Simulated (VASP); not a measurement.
Given:

```yaml
crystal:
  lattice:
    - [0.00000, 3.27276, 3.27276]
    - [3.27276, 0.00000, 3.27276]
    - [3.27276, 3.27276, 0.00000]
  atoms:
    - { symbol: Cd, position: [0.00000, 0.00000, 0.00000] }
    - { symbol: Te, position: [0.25000, 0.25000, 0.25000] }
```

Method: r2SCAN meta-GGA, VASP's PBE PAW potentials (set 64) (plane waves; VASP). Settings: 480 eV cut-off, 8×8×8 Γ-centred mesh, Gaussian smearing of 0.050 eV, potentials Cd Te.

Unless said otherwise, spin-orbit coupling is left out, though it shifts the bands of the heavy elements here.

Each row applies one change to this cell, which was relaxed at other settings and keeps the small stress of the first row; at a fixed cut-off the stress holds a Pulay part, so it need not integrate to ΔE exactly. Stress is in GPa, positive when the cell is compressed; gaps are those on the k-mesh, and 0.00 means metallic.

```tsv
change	ΔE (meV/atom)	σxx	σyy	σzz	largest shear component, with its sign (GPa)	gap (eV)
none	0.0	0.32	0.32	0.32	0.00	1.18
shear strain γ_xy = +0.5 % with the ions relaxed	0.1	0.31	0.31	0.31	-0.10	1.16
shear strain γ_xy = -0.5 % with the ions relaxed	0.1	0.31	0.31	0.31	0.11	1.16
shear strain γ_xy = +1.0 % with the ions relaxed	0.2	0.31	0.31	0.31	-0.20	1.15
shear strain γ_xy = -1.0 % with the ions relaxed	0.2	0.31	0.31	0.31	0.20	1.15
shear strain γ_xy = +1.5 % with the ions relaxed	0.5	0.31	0.31	0.31	-0.30	1.13
shear strain γ_xy = -1.5 % with the ions relaxed	0.5	0.31	0.31	0.31	0.30	1.13
shear strain γ_xy = +2.0 % with the ions relaxed	0.9	0.31	0.31	0.31	-0.40	1.12
shear strain γ_xy = -2.0 % with the ions relaxed	0.9	0.31	0.31	0.31	0.40	1.12
shear strain γ_xy = +2.5 % with the ions relaxed	1.4	0.31	0.31	0.30	-0.50	1.10
shear strain γ_xy = -2.5 % with the ions relaxed	1.4	0.31	0.31	0.30	0.50	1.10
shear strain γ_xy = +3.0 % with the ions relaxed	2.0	0.31	0.31	0.30	-0.60	1.09
shear strain γ_xy = -3.0 % with the ions relaxed	2.0	0.31	0.31	0.30	0.60	1.09
```

Failed runs are left out, and for metals the shear rows, which the mesh's noise covers.

The compound is CdTe in the zinc blende structure.
